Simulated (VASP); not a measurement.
```xyz
6
Lattice="3.2535 0.0000 0.0000 -1.6268 2.8176 0.0000 0.0000 0.0000 13.5939" Properties=species:S:1:pos:R:3 pbc="T T T"
Mo     0.0000     0.0000     3.3985
Mo     0.0000     0.0000    10.1954
Se     0.0000     1.8784     5.0155
Se     1.6268     0.9392     8.5784
Se     1.6268     0.9392    11.8124
Se     0.0000     1.8784     1.7815
```

Calculation: LDA (Ceperley-Alder, Perdew-Zunger), VASP's LDA PAW potentials (set 64) (plane waves; VASP). Settings: 300 eV cut-off, 12×12×3 Γ-centred mesh, Gaussian smearing of 0.010 eV, potentials Mo_sv Se.

At this cut-off the stress carries a Pulay error, which pulls relaxed volumes low.

Task: Give the stress tensor in GPa (positive for a compressed cell).

Result: 
```
2.00  0.00  0.00
0.00  2.00  0.00
0.00  0.00  5.44
```
The pressure is its mean diagonal, 3.15 GPa.

The structure comes from a computed database's MoSe2 entry; how it stands against other phases isn't given here. The cell was not relaxed at this level.
